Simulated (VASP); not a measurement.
Calculation: r2SCAN meta-GGA, VASP's PBE PAW potentials (set 64) (plane waves; VASP).

VASP input:

KPOINTS:
```
Regular mesh
0
G
  5 5 8
0 0 0
```

File POSCAR:
```
TiO2
1
    4.3572920401     0.0000000000     0.0000000000
    0.0000000000     4.3572920401     0.0000000000
    0.0000000000     0.0000000000     2.8682265552
Ti O
2 4
Direct
  0.0000000000   0.0000000000   0.0000000000
  0.5000000000   0.5000000000   0.5000000000
  0.3015705212   0.3015705212   0.0000000000
  0.8015705212   0.1984294788   0.5000000000
  0.1984294788   0.8015705212   0.5000000000
  0.6984294788   0.6984294788   0.0000000000
```

INCAR:
```
LREAL = F
ISMEAR = 0   ! Gaussian
EDIFFG = -0.02
LWAVE = F
LCHARG = F
METAGGA = R2SCAN
EDIFF = 1E-6
PSTRESS = 450
LMIXTAU = T
LMAXMIX = 4   ! l cut-off of mixed one-centre charges
PREC = Accurate
ISIF = 3   ! ions, shape and volume
NELM = 100
LASPH = T
ALGO = Normal   ! blocked Davidson
NSW = 40   ! most ionic steps
ENCUT = 620   ! plane-wave cut-off (eV)
SIGMA = 0.05
SYSTEM = TiO2
IBRION = 2   ! conjugate gradients
```

POTCAR, in this order: Ti_sv O (PBE.64 set). Program: vasp_std.

The resulting files:

File OSZICAR:
```
       N       E                     dE             d eps       ncg     rms          rms(c)
DAV:   1     0.753242005070E+03    0.75324E+03   -0.28550E+04  1680   0.240E+03
DAV:   2     0.440651361472E+02   -0.70918E+03   -0.68453E+03  1740   0.666E+02
DAV:   3    -0.929371239782E+02   -0.13700E+03   -0.13304E+03  2692   0.244E+02
DAV:   4    -0.996076184040E+02   -0.66705E+01   -0.66616E+01  2272   0.568E+01
DAV:   5    -0.998660733921E+02   -0.25845E+00   -0.25836E+00  2368   0.999E+00    0.400E+01
DAV:   6    -0.702605922200E+02    0.29605E+02   -0.74863E+01  2088   0.118E+02    0.116E+01
DAV:   7    -0.678138086590E+02    0.24468E+01   -0.51631E+00  2452   0.167E+01    0.689E+00
DAV:   8    -0.746763838851E+02   -0.68626E+01   -0.22063E+00  1872   0.156E+01    0.308E+00
DAV:   9    -0.677665105067E+02    0.69099E+01   -0.13807E+00  1744   0.114E+01    0.123E+00
DAV:  10    -0.686447199334E+02   -0.87821E+00   -0.41649E-01  1908   0.528E+00    0.866E-01
DAV:  11    -0.686596103530E+02   -0.14890E-01   -0.12698E-02  2280   0.103E+00    0.986E-01
DAV:  12    -0.686742817232E+02   -0.14671E-01   -0.17018E-03  2032   0.354E-01    0.956E-01
DAV:  13    -0.687706612932E+02   -0.96380E-01   -0.47836E-02  1760   0.252E+00    0.416E-01
DAV:  14    -0.687768657328E+02   -0.62044E-02   -0.54277E-03  2228   0.692E-01    0.315E-01
DAV:  15    -0.687769030508E+02   -0.37318E-04   -0.12579E-04  2152   0.912E-02    0.316E-01
DAV:  16    -0.687767798259E+02    0.12322E-03   -0.19103E-04  2356   0.145E-01    0.246E-01
DAV:  17    -0.687762749892E+02    0.50484E-03   -0.26368E-03  2292   0.435E-01    0.563E-02
DAV:  18    -0.687763121176E+02   -0.37128E-04   -0.25154E-04  2248   0.125E-01    0.485E-02
DAV:  19    -0.687763056326E+02    0.64851E-05   -0.60652E-06  1904   0.259E-02    0.440E-02
DAV:  20    -0.687763152459E+02   -0.96133E-05   -0.36459E-05  2272   0.539E-02    0.240E-02
DAV:  21    -0.687763208389E+02   -0.55931E-05   -0.22914E-05  2460   0.425E-02    0.331E-02
DAV:  22    -0.687763211914E+02   -0.35245E-06   -0.25810E-06  1352   0.166E-02
   1 F= -.53481348E+02 E0= -.53481348E+02  d E =-.534813E+02
```

### OUTCAR
```
------------------------ aborting loop because EDIFF is reached ----------------------------------------
  FORCE on cell =-STRESS in cart. coord.  units (eV):
  Direction    XX          YY          ZZ          XY          YZ          ZX
  --------------------------------------------------------------------------------------
  Total       15.2404274     15.2404274     15.3324134     -0.0000000      0.0000000      0.0000000
  in kB      448.3951841    448.3951841    451.1015447     -0.0000000      0.0000000      0.0000000
  external PRESSURE =      -0.7026957 kB  Pullay stress =     450.0000000 kB
  volume of cell :       54.46
      direct lattice vectors                 reciprocal lattice vectors
     4.357292040  0.000000000  0.000000000     0.229500339  0.000000000  0.000000000
     0.000000000  4.357292040  0.000000000     0.000000000  0.229500339  0.000000000
     0.000000000  0.000000000  2.868226555     0.000000000  0.000000000  0.348647494
 POSITION                                       TOTAL-FORCE (eV/Angst)
 -----------------------------------------------------------------------------------
      0.00000      0.00000      0.00000        -0.000000      0.000000      0.000000
      2.17865      2.17865      1.43411        -0.000000      0.000000      0.000000
      1.31403      1.31403      0.00000         0.013396      0.013396     -0.000000
      3.49268      0.86462      1.43411         0.013396     -0.013396      0.000000
      0.86462      3.49268      1.43411        -0.013396      0.013396     -0.000000
      3.04326      3.04326      0.00000        -0.013396     -0.013396      0.000000
 -----------------------------------------------------------------------------------
    total drift:                               -0.000000      0.000000     -0.000000
  FREE ENERGIE OF THE ION-ELECTRON SYSTEM (eV)
  ---------------------------------------------------
  free  energy   TOTEN  =       -68.7763211914 eV

  energy  without entropy=      -68.7763211914  energy(sigma->0) =      -68.77632119
  enthalpy is  TOTEN    =       -53.4813479591 eV   P V=       15.2949732323

 reached required accuracy - stopping structural energy minimisation
```
(Selected blocks of OUTCAR.)

The compound is TiO2 in the rutile structure. It was relaxed first under an external pressure of 45 GPa. Rutile is not the stable phase at this pressure, where TiO2 takes denser structures; the relaxation keeps the rutile symmetry it starts from.
